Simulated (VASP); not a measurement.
**2H-WS2 5 layers, 2H (AA') in VASP**

How does 2H-WS2 5 layers, 2H (AA') behave as a surface?

Program: VASP 6.6.1. Level of theory: PBE, no spin polarisation; plane waves and PAW (S, W). Results are calculated unless marked as measured.

### Step 1. Set-up

The cell holds 15 atoms: 10 S and 5 W. Its edges and angles: a = 3.180 Å, b = 3.180 Å, c = 47.378 Å, α = 90.0°, β = 90.0°, γ = 120.0°. Vacuum lies along c.

Coordinates:

```xyz
15
Lattice="3.1800 0.0000 0.0000 -1.5900 2.7540 0.0000 0.0000 0.0000 47.3781" Properties=species:S:1:pos:R:3
S     0.0000    1.8360    9.0000
S     0.0000    1.8360   12.4756
S     0.0000    0.0000   15.4756
S     0.0000    0.0000   18.9512
S     0.0000    1.8360   21.9512
S     0.0000    1.8360   25.4269
S     0.0000    0.0000   28.4269
S     0.0000    0.0000   31.9025
S     0.0000    1.8360   34.9025
S     0.0000    1.8360   38.3781
W     0.0000    0.0000   10.7378
W     0.0000    1.8360   17.2134
W     0.0000    0.0000   23.6891
W     0.0000    1.8360   30.1647
W     0.0000    0.0000   36.6403
```

### Step 2. Relaxing the slab

The sheet's cell relaxes in its plane with the atoms, while the vacuum is kept.

The input, INCAR:

```
SYSTEM = WS2
PREC = Normal
ENCUT = 400
EDIFF = 1E-05
NELM = 120
ISMEAR = -1
SIGMA = 0.05
LREAL = Auto
ALGO = Fast
GGA = PE
NBANDS = 60
LASPH = .TRUE.
LORBIT = 11
LWAVE = .FALSE.
LCHARG = .FALSE.
KPAR = 4
IBRION = 2
NSW = 40
ISIF = 3
EDIFFG = -0.02
POTIM = 0.4
IDIPOL = 3
LDIPOL = .TRUE.
DIPOL = 0.5 0.5 0.5
LATTICE_CONSTRAINTS = .TRUE. .TRUE. .FALSE.
```

The input, POSCAR:

```
WS2
1.0
    3.1800000000      0.0000000000      0.0000000000
   -1.5900000000      2.7539607840      0.0000000000
    0.0000000000      0.0000000000     47.3781011621
S W
10 5
Direct
    0.3333333333      0.6666666667      0.1899611799
    0.3333333333      0.6666666667      0.2633203933
    0.0000000000      0.0000000000      0.3266407866
    0.0000000000      0.0000000000      0.4000000000
    0.3333333333      0.6666666667      0.4633203933
    0.3333333333      0.6666666667      0.5366796067
    0.0000000000      0.0000000000      0.6000000000
    0.0000000000      0.0000000000      0.6733592134
    0.3333333333      0.6666666667      0.7366796067
    0.3333333333      0.6666666667      0.8100388201
    0.0000000000      0.0000000000      0.2266407866
    0.3333333333      0.6666666667      0.3633203933
    0.0000000000      0.0000000000      0.5000000000
    0.3333333333      0.6666666667      0.6366796067
    0.0000000000      0.0000000000      0.7733592134
```

The input, KPOINTS:

```
Automatic mesh
0
Gamma
12 12 1
0 0 0
```

PAW data sets: S and W (PBE family, release 64).

Launch:

```
$ mpirun -np 4 vasp_std
```

What it wrote:

```text
[banner, memory and clock lines left out]
running    4 mpi-ranks, on    1 nodes
 distrk:  each k-point on    1 cores,    4 groups
 distr:  one band on    1 cores,    1 groups

 POSCAR found type information on POSCAR S W
 POSCAR found :  2 types and      15 ions
 LDA part: xc-table for (Slater+PW92), standard interpolation
 POSCAR, INCAR and KPOINTS ok, starting setup
 FFT: planning ... GRIDC
 FFT: planning ... GRID_SOFT
 FFT: planning ... GRID
 WAVECAR not read
 entering main loop
       N       E                     dE             d eps       ncg     rms          rms(c)
DAV:   1     0.481333822341E+03    0.48133E+03   -0.32226E+04  2320   0.102E+03
DAV:   2    -0.666529560145E+02   -0.54799E+03   -0.52612E+03  3064   0.244E+02
DAV:   3    -0.121764084034E+03   -0.55111E+02   -0.54139E+02  2736   0.780E+01
DAV:   4    -0.124422331971E+03   -0.26582E+01   -0.26402E+01  3352   0.169E+01
DAV:   5    -0.124494861213E+03   -0.72529E-01   -0.72377E-01  3264   0.292E+00    0.502E+01
RMM:   6    -0.117498365194E+03    0.69965E+01   -0.37361E+01  2456   0.149E+01    0.183E+01
RMM:   7    -0.116154814915E+03    0.13436E+01   -0.67693E+00  2280   0.850E+00    0.136E+01
RMM:   8    -0.116093975456E+03    0.60839E-01   -0.37297E+00  2343   0.624E+00    0.488E+00
RMM:   9    -0.116089778693E+03    0.41968E-02   -0.95942E-01  2530   0.354E+00    0.140E+00
RMM:  10    -0.116062375942E+03    0.27403E-01   -0.18484E-01  2490   0.130E+00    0.220E+00
RMM:  11    -0.116057076533E+03    0.52994E-02   -0.48339E-02  2498   0.628E-01    0.884E-01
RMM:  12    -0.116058501004E+03   -0.14245E-02   -0.11262E-02  2739   0.291E-01    0.555E-01
RMM:  13    -0.116058034588E+03    0.46642E-03   -0.22012E-03  2663   0.136E-01    0.509E-01
RMM:  14    -0.116057768477E+03    0.26611E-03   -0.18698E-03  2496   0.113E-01    0.304E-01
RMM:  15    -0.116057879748E+03   -0.11127E-03   -0.32280E-04  2549   0.633E-02    0.120E-01
RMM:  16    -0.116057952978E+03   -0.73229E-04   -0.12775E-04  2367   0.332E-02    0.575E-02
RMM:  17    -0.116058054907E+03   -0.10193E-03   -0.55017E-05  1954   0.212E-02    0.198E-02
RMM:  18    -0.116058085622E+03   -0.30714E-04   -0.13318E-05  1440   0.118E-02    0.896E-03
RMM:  19    -0.116058136989E+03   -0.51367E-04   -0.95452E-06  1446   0.963E-03    0.300E-02
RMM:  20    -0.116058158424E+03   -0.21435E-04   -0.41369E-06  1360   0.575E-03    0.226E-02
RMM:  21    -0.116058171251E+03   -0.12828E-04   -0.22683E-06  1140   0.419E-03    0.107E-02
RMM:  22    -0.116058174453E+03   -0.32016E-05   -0.10872E-06   929   0.334E-03
   1 F= -.11605817E+03 E0= -.11605817E+03  d E =-.116058E+03
 curvature:   0.00 expect dE= 0.000E+00 dE for cont linesearch  0.000E+00
 trial: gam= 0.00000 g(F)=  0.288E+01 g(S)=  0.964E+00 ort = 0.000E+00 (trialstep = 0.100E+01)
 search vector abs. value=  0.384E+01
 bond charge predicted
       N       E                     dE             d eps       ncg     rms          rms(c)
DAV:   1    -0.117957809800E+03   -0.18996E+01   -0.18101E+02  2292   0.438E+01    0.237E+01
RMM:   2    -0.117893059298E+03    0.64751E-01   -0.11694E+01  2280   0.143E+01    0.165E+01
RMM:   3    -0.117871789722E+03    0.21270E-01   -0.19614E+00  2302   0.596E+00    0.679E+00
RMM:   4    -0.117828750889E+03    0.43039E-01   -0.43056E-01  2337   0.265E+00    0.602E+00
RMM:   5    -0.117796897259E+03    0.31854E-01   -0.11227E-01  2290   0.145E+00    0.152E+00
RMM:   6    -0.117799065495E+03   -0.21682E-02   -0.43820E-02  2337   0.715E-01    0.106E+00
RMM:   7    -0.117801572624E+03   -0.25071E-02   -0.13184E-02  2603   0.375E-01    0.123E+00
RMM:   8    -0.117799787915E+03    0.17847E-02   -0.60896E-03  2297   0.239E-01    0.495E-01
RMM:   9    -0.117799622298E+03    0.16562E-03   -0.26722E-03  2462   0.149E-01    0.470E-01
RMM:  10    -0.117799738016E+03   -0.11572E-03   -0.77602E-04  2782   0.805E-02    0.683E-01
RMM:  11    -0.117799621893E+03    0.11612E-03   -0.26668E-04  2286   0.510E-02    0.282E-01
RMM:  12    -0.117799613078E+03    0.88150E-05   -0.11914E-04  2327   0.327E-02    0.112E-01
RMM:  13    -0.117799607301E+03    0.57770E-05   -0.18495E-05  1496   0.140E-02
   2 F= -.11779961E+03 E0= -.11779961E+03  d E =-.174143E+01
[... from here on, the cycles between the ionic steps are left out ...]
   3 F= -.11784932E+03 E0= -.11784932E+03  d E =-.179114E+01
   4 F= -.11847892E+03 E0= -.11847892E+03  d E =-.629604E+00
   5 F= -.11854973E+03 E0= -.11854973E+03  d E =-.700411E+00
   6 F= -.11854956E+03 E0= -.11854956E+03  d E =-.700241E+00
   7 F= -.11855058E+03 E0= -.11855058E+03  d E =-.101692E-02
   8 F= -.11855477E+03 E0= -.11855477E+03  d E =-.521368E-02
   9 F= -.11855502E+03 E0= -.11855502E+03  d E =-.241486E-03
  10 F= -.11855514E+03 E0= -.11855514E+03  d E =-.361777E-03
  11 F= -.11855540E+03 E0= -.11855540E+03  d E =-.261441E-03
  12 F= -.11855609E+03 E0= -.11855609E+03  d E =-.957792E-03
  13 F= -.11855635E+03 E0= -.11855635E+03  d E =-.121363E-02
  14 F= -.11855638E+03 E0= -.11855638E+03  d E =-.124421E-02
  15 F= -.11855642E+03 E0= -.11855642E+03  d E =-.412063E-04
  16 F= -.11855655E+03 E0= -.11855655E+03  d E =-.172026E-03
  17 F= -.11855679E+03 E0= -.11855679E+03  d E =-.405873E-03
  18 F= -.11855724E+03 E0= -.11855724E+03  d E =-.858739E-03
  19 F= -.11855812E+03 E0= -.11855812E+03  d E =-.174006E-02
  20 F= -.11855910E+03 E0= -.11855910E+03  d E =-.272306E-02
  21 F= -.11855826E+03 E0= -.11855826E+03  d E =-.187854E-02
  22 F= -.11855912E+03 E0= -.11855912E+03  d E =-.273705E-02
  23 F= -.11855938E+03 E0= -.11855938E+03  d E =-.299803E-02
  24 F= -.11856025E+03 E0= -.11856025E+03  d E =-.873590E-03
  25 F= -.11856133E+03 E0= -.11856133E+03  d E =-.195314E-02
  26 F= -.11856314E+03 E0= -.11856314E+03  d E =-.375840E-02
  27 F= -.11855970E+03 E0= -.11855970E+03  d E =-.322398E-03
  28 F= -.11856322E+03 E0= -.11856322E+03  d E =-.384094E-02
  29 F= -.11856374E+03 E0= -.11856374E+03  d E =-.526264E-03
  30 F= -.11856510E+03 E0= -.11856510E+03  d E =-.188043E-02
  31 F= -.11856648E+03 E0= -.11856648E+03  d E =-.326117E-02
  32 F= -.11856757E+03 E0= -.11856757E+03  d E =-.109091E-02
  33 F= -.11856849E+03 E0= -.11856849E+03  d E =-.200733E-02
  34 F= -.11856849E+03 E0= -.11856849E+03  d E =-.200680E-02
  35 F= -.11856856E+03 E0= -.11856856E+03  d E =-.774919E-04
 trial-energy change:   -0.000077  1 .order   -0.000074   -0.000085   -0.000063
 step:   1.0607(harm=  1.0607)  dis= 0.00150  next Energy=  -118.568651 (dE=-0.165E-03)
 bond charge predicted
       N       E                     dE             d eps       ncg     rms          rms(c)
DAV:   1    -0.118568674282E+03   -0.11331E-03   -0.97627E-03  2296   0.306E-01    0.791E-02
RMM:   2    -0.118568698232E+03   -0.23950E-04   -0.47275E-04  2280   0.939E-02    0.813E-02
RMM:   3    -0.118568704996E+03   -0.67646E-05   -0.84357E-05  2249   0.373E-02
  36 F= -.11856870E+03 E0= -.11856870E+03  d E =-.218431E-03
 curvature:  -0.55 expect dE=-0.371E-04 dE for cont linesearch -0.420E-05
 trial: gam= 0.04705 g(F)=  0.574E-04 g(S)=  0.103E-04 ort = 0.496E-04 (trialstep = 0.430E+00)
 search vector abs. value=  0.731E-04
 reached required accuracy - stopping structural energy minimisation
```

Run time: 7.9 min. Hardware: 4 MPI ranks of AMD EPYC 9R45, shared host; peak memory 1.5 GiB.

The logs omit lines about the potential files and the build; timing stands in the text.

OUTCAR, selected parts (step 2):

```text
ion  position               nearest neighbor table
   1  0.333  0.667  0.190-  11 2.53  11 2.53  11 2.53
   2  0.333  0.667  0.263-  11 2.53  11 2.53  11 2.53
   3  0.000  0.000  0.327-  12 2.53  12 2.53  12 2.53
   4  0.000  0.000  0.400-  12 2.53  12 2.53  12 2.53
   5  0.333  0.667  0.463-  13 2.53  13 2.53  13 2.53
   6  0.333  0.667  0.537-  13 2.53  13 2.53  13 2.53
   7  0.000  0.000  0.600-  14 2.53  14 2.53  14 2.53
   8  0.000  0.000  0.673-  14 2.53  14 2.53  14 2.53
   9  0.333  0.667  0.737-  15 2.53  15 2.53  15 2.53
  10  0.333  0.667  0.810-  15 2.53  15 2.53  15 2.53
  11  0.000  0.000  0.227-   1 2.53   2 2.53   1 2.53   2 2.53   1 2.53   2 2.53
  12  0.333  0.667  0.363-   3 2.53   4 2.53   3 2.53   4 2.53   3 2.53   4 2.53
  13  0.000  0.000  0.500-   5 2.53   6 2.53   5 2.53   6 2.53   5 2.53   6 2.53
  14  0.333  0.667  0.637-   7 2.53   8 2.53   7 2.53   8 2.53   7 2.53   8 2.53
  15  0.000  0.000  0.773-   9 2.53  10 2.53   9 2.53  10 2.53   9 2.53  10 2.53

  LATTYP: Found a hexagonal cell.
 ALAT       =     3.1800000000
 C/A-ratio  =    14.8987739503

 Subroutine GETGRP returns: Found 12 space group operations
 (whereof 12 operations were pure point group operations)

The static configuration has the point symmetry D_3h.

 Found     19 irreducible k-points:

   k-points           NKPTS =     19   k-points in BZ     NKDIM =     19   number of bands    NBANDS=     60

   dimension x,y,z NGX =    16 NGY =   16 NGZ =  240
   dimension x,y,z NGXF=    32 NGYF=   32 NGZF=  480

   ENCUT  =  400.0 eV  29.40 Ry    5.42 a.u.   5.19  5.19 77.26*2*pi/ulx,y,z

   NELECT =      90.0000    total number of electrons

 k-points in reciprocal lattice and weights: Automatic mesh
   0.00000000  0.00000000  0.00000000       0.007
   0.08333333  0.00000000  0.00000000       0.042
   0.16666667 -0.00000000  0.00000000       0.042
   0.25000000  0.00000000  0.00000000       0.042
   0.33333333  0.00000000  0.00000000       0.042
   0.41666667 -0.00000000  0.00000000       0.042
   0.50000000  0.00000000  0.00000000       0.021
   0.08333333  0.08333333  0.00000000       0.042
   0.16666667  0.08333333  0.00000000       0.083
[...]
0.33333333  0.25000000  0.00000000       0.083
   0.33333333  0.33333333  0.00000000       0.014

 dipolmoment           0.000000      0.000000      0.000000 electrons x Angstroem

 average (electrostatic) potential at core
       1 -89.8287       2 -89.8315       3 -89.8350       4 -89.8355       5 -89.8383
       6 -89.8383       7 -89.8355       8 -89.8350       9 -89.8315      10 -89.8287
      11 -44.1157      12 -44.1162      13 -44.1149      14 -44.1162      15 -44.1157

 E-fermi :   2.6650

 k-point     1 :       0.0000    0.0000    0.0000
  band No.  band energies     occupation
    ...
     41       1.2828      2.00000
     42       1.5118      2.00000
     43       1.7208      2.00000
     44       1.9009      2.00000
     45       2.0538      1.99999
     46       4.4994      0.00000
     47       4.4994      0.00000
     48       4.5029      0.00000
     49       4.5029      0.00000
     50       4.5056      0.00000
    ...

 k-point     2 :       0.0833    0.0000    0.0000
  band No.  band energies     occupation
    ...
     41       1.2691      2.00000
     42       1.4654      2.00000
     43       1.6363      2.00000
     44       1.7777      2.00000
     45       1.8924      2.00000
     46       4.3602      0.00000
     47       4.3705      0.00000
     48       4.3878      0.00000
     49       4.3924      0.00000
     50       4.4057      0.00000
    ...

 k-point     3 :       0.1667   -0.0000    0.0000
  band No.  band energies     occupation
    ...
     41       1.1275      2.00000
     42       1.2244      2.00000
     43       1.3051      2.00000
     44       1.3644      2.00000
     45       1.4046      2.00000
     46       3.8310      0.00000
     47       3.9100      0.00000
     48       4.0235      0.00000
     49       4.1478      0.00000
     50       4.2796      0.00000
    ...

  Total       -0.0447268     -0.0447268      1.2793165      0.0000000      0.0000000      0.0000000
  in kB       -0.1722322     -0.1722322      4.9263400      0.0000000      0.0000000      0.0000000
  external PRESSURE =       1.5272919 kB  Pullay stress =       0.0000000 kB

  energy-cutoff  :      400.00
  volume of cell :      416.07
      direct lattice vectors                 reciprocal lattice vectors
     3.184402542  0.000000000  0.000000000     0.314030650  0.181305680  0.000000000
    -1.592201271  2.757773498  0.000000000    -0.000000000  0.362611361  0.000000000
     0.000000000  0.000000000 47.378101162     0.000000000  0.000000000  0.021106798

 POSITION                                       TOTAL-FORCE (eV/Angst)
 -----------------------------------------------------------------------------------
     -0.00000      1.83852      9.01928         0.000000     -0.000000     -0.009341
     -0.00000      1.83852     12.15426        -0.000000      0.000000     -0.004546
      0.00000      0.00000     15.66023         0.000000      0.000000     -0.016709
      0.00000      0.00000     18.79523        -0.000000     -0.000000     -0.004697
     -0.00000      1.83852     22.12294        -0.000000     -0.000000     -0.001566
     -0.00000      1.83852     25.25516         0.000000     -0.000000      0.001566
     -0.00000      0.00000     28.58287         0.000000      0.000000      0.004697
      0.00000      0.00000     31.71787         0.000000     -0.000000      0.016709
     -0.00000      1.83852     35.22384        -0.000000      0.000000      0.004546
     -0.00000      1.83852     38.35882         0.000000      0.000000      0.009341
      0.00000      0.00000     10.58695        -0.000000     -0.000000     -0.011845
     -0.00000      1.83852     17.22748        -0.000000     -0.000000     -0.013864
      0.00000      0.00000     23.68905        -0.000000     -0.000000      0.000000
     -0.00000      1.83852     30.15062        -0.000000     -0.000000      0.013864
      0.00000      0.00000     36.79116        -0.000000     -0.000000      0.011845
 -----------------------------------------------------------------------------------
    total drift:                                0.000003     -0.000002     -0.000000

  FREE ENERGIE OF THE ION-ELECTRON SYSTEM (eV)
  ---------------------------------------------------
  free  energy   TOTEN  =      -118.5687049963 eV

  energy  without entropy=     -118.5687048607  energy(sigma->0) =     -118.56870493

 reached required accuracy - stopping structural energy minimisation

 vacuum level on the upper side and lower side of the slab         7.232         7.232

 total charge
# of ion       s       p       d       tot
------------------------------------------
    1        1.359   2.357   0.000   3.716
    2        1.359   2.357   0.000   3.716
    3        1.359   2.357   0.000   3.716
    4        1.359   2.356   0.000   3.716
    5        1.359   2.357   0.000   3.716
    6        1.359   2.357   0.000   3.716
    7        1.359   2.356   0.000   3.716
    8        1.359   2.357   0.000   3.716
    9        1.359   2.357   0.000   3.716
   10        1.359   2.357   0.000   3.716
   11        0.561   0.702   4.230   5.493
   12        0.561   0.701   4.231   5.494
   13        0.562   0.703   4.233   5.497
   14        0.561   0.701   4.231   5.494
   15        0.561   0.702   4.230   5.493
--------------------------------------------------
tot         16.400  27.076  21.155  64.631

[... 3 further parts left out ...]
```

CONTCAR:

```
WS2
   1.00000000000000
     3.1844025423889994    0.0000000000000000    0.0000000000000000
    -1.5922012711944997    2.7577734975502213    0.0000000000000000
     0.0000000000000000    0.0000000000000000   47.3781011621000019
  S               W
    10     5
Direct
     0.3333333332999970    0.6666666667000030    0.1903680554920160
     0.3333333332999970    0.6666666667000030    0.2565375365236731
     0.0000000000000000    0.0000000000000000    0.3305373371905543
     0.0000000000000000    0.0000000000000000    0.3967070504219908
     0.3333333332999970    0.6666666667000030    0.4669444990100535
     0.3333333332999970    0.6666666667000030    0.5330555009899463
     0.0000000000000000    0.0000000000000000    0.6032929495780094
     0.0000000000000000    0.0000000000000000    0.6694626628094457
     0.3333333332999970    0.6666666667000030    0.7434624634763269
     0.3333333332999970    0.6666666667000030    0.8096319445079841
     0.0000000000000000    0.0000000000000000    0.2234565301830001
     0.3333333332999970    0.6666666667000030    0.3636169350209913
     0.0000000000000000    0.0000000000000000    0.5000000000000000
     0.3333333332999970    0.6666666667000030    0.6363830649790091
     0.0000000000000000    0.0000000000000000    0.7765434698170001
```

This run has no spin polarisation, so a moment on W, if there is one, isn't seen. The gap is read on the k-mesh alone, so it is an upper bound where the band edges lie off the mesh. The data set W keeps the semicore shell frozen, which is cheaper and a little less accurate. The run keeps the 12 symmetry operations of its start, so it cannot find a distortion of lower symmetry.

Relaxation path (22 of 36):

```csv
step,energy less that of the first step (eV),largest force (eV/Å),pressure (GPa),volume (Å³)
1,0.0000,2.7573,-9.20,414.92
3,-1.7911,0.8242,1.75,389.89
4,-2.4207,0.2290,1.02,406.55
6,-2.4914,0.1915,0.82,414.95
8,-2.4966,0.0282,0.17,416.40
9,-2.4968,0.0254,0.18,416.20
11,-2.4972,0.0315,0.21,415.89
13,-2.4982,0.1384,0.35,415.25
14,-2.4982,0.1091,0.33,415.36
16,-2.4984,0.1063,0.31,415.37
18,-2.4991,0.0957,0.28,415.42
19,-2.4999,0.0935,0.24,415.49
21,-2.5001,0.2241,-0.07,415.89
23,-2.5012,0.1311,0.08,415.69
24,-2.5021,0.1097,0.08,415.72
26,-2.5050,0.2108,0.11,415.88
28,-2.5050,0.2719,0.12,415.93
29,-2.5056,0.2668,0.12,415.94
31,-2.5083,0.1939,0.22,416.06
33,-2.5103,0.0347,0.16,416.19
34,-2.5103,0.0335,0.15,416.19
36,-2.5105,0.0167,0.15,416.07
```

```csv
cell as run,before,after,change
a (Å),3.180,3.184,+0.1 %
b (Å),3.180,3.184,+0.1 %
```

The atoms that moved most (Å, along periodic axes as changes of fractional coordinates times the final cell, across vacuum about the mean position):

```csv
atom,dx,dy,dz,length
S9,0.000,0.000,0.321,0.321
S2,0.000,0.000,-0.321,0.321
S8,0.000,0.000,-0.185,0.185
S3,0.000,0.000,0.185,0.185
S6,0.000,0.000,-0.172,0.172
S5,0.000,0.000,0.172,0.172
S7,0.000,0.000,0.156,0.156
S4,0.000,0.000,-0.156,0.156
```

Final coordinates:

```xyz
15
Lattice="3.1844 0.0000 0.0000 -1.5922 2.7578 0.0000 0.0000 0.0000 47.3781" Properties=species:S:1:pos:R:3
S     0.0000    1.8385    9.0193
S     0.0000    1.8385   12.1543
S     0.0000    0.0000   15.6602
S     0.0000    0.0000   18.7952
S     0.0000    1.8385   22.1229
S     0.0000    1.8385   25.2552
S     0.0000    0.0000   28.5829
S     0.0000    0.0000   31.7179
S     0.0000    1.8385   35.2238
S     0.0000    1.8385   38.3588
W     0.0000    0.0000   10.5869
W     0.0000    1.8385   17.2275
W     0.0000    0.0000   23.6891
W     0.0000    1.8385   30.1506
W     0.0000    0.0000   36.7912
```

This step gave:

* electronic cycles: 236
* electrons: 90
* free energy (TOTEN): -118.5687 eV
* Fermi energy: 2.665 eV
* labelled metallic, from the levels on this mesh: no
* dipole moment: 0, 0, 0 e·Å
* gap on the k-mesh: 1.334 eV
* least direct gap on the k-mesh: 1.755 eV

The run ended after 36 ionic steps, 2.511 eV below its first step, once forces and stress met EDIFFG = -0.02.

Only the dipole across the slab is computed (IDIPOL = 3); zeros along the plane are no results.

(Part 1 of 3 ends here.)

[Lines on the potential files, build, host, timing and source positions are cut from VASP's logs without a mark.]

[Logs are printed without paths, hosts, clocks, repeated set-up lines and the standing remarks that a program may print on its own settings, such as how far it seeks lower states.]

[Hosts, paths, dates, database ids (printed as entryN), source tags and the programs' standing remarks are cut or masked in the printed files.]

[In band tables of VASP the shares of atoms and orbitals are scaled to a sum of 1 inside the atoms' spheres.]

[Runs that stopped without an error message from VASP are left out.]
